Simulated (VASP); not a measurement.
Level of theory: PBE GGA, VASP's PBE PAW potentials (set 64) (plane waves; VASP).

The input files of a VASP run:

**KPOINTS**
```
Automatic mesh
0
G
  6 6 4
0 0 0
```

**INCAR**
```
! general
SYSTEM   =  MoC
PREC     =  Accurate
ENCUT    =  520
LREAL    =  .FALSE.
LASPH    =  .TRUE.

! electronic loop
EDIFF    =  1E-6
NELM     =  100
ALGO     =  Normal
LMAXMIX  =  4

! smearing
ISMEAR   =  0
SIGMA    =  0.05

! functional
GGA      =  PE

! ions
ISIF     =  2

! output
LWAVE    =  .FALSE.
LCHARG   =  .FALSE.
```

File POSCAR:
```
MoC
1
    3.9638470000     0.0000000000     0.0000000000
   -1.9819230000     3.4327920000     0.0000000000
    0.0000000000     0.0000000000     5.5246320000
Mo C
2 2
Direct
  0.0000000000   0.0000000000   0.0000000000
  0.0000000000   0.0000000000   0.5000000000
  0.3333330000   0.6666670000   0.2500000000
  0.6666670000   0.3333330000   0.7500000000
```

POTCAR, in this order: Mo_sv C (PBE.64 set). Program: vasp_std.

**Question.** What will the output report for the number of irreducible k-points (NKPTS), number of bands (NBANDS), largest plane-wave count, number of space-group operations, FFT grid (NGX, NGY, NGZ)?

**Answer.** 
```yaml
number of irreducible k-points (NKPTS): 21
number of bands (NBANDS): 22
largest_plane_wave_count: 2079
number_of_space_group_operations: 24
FFT grid (NGX, NGY, NGZ): 30 × 30 × 42
```

The structure was generated: MoC was put into the NiAs type (P6_3/mmc), which need not be its known phase. The cell was not relaxed at this level.
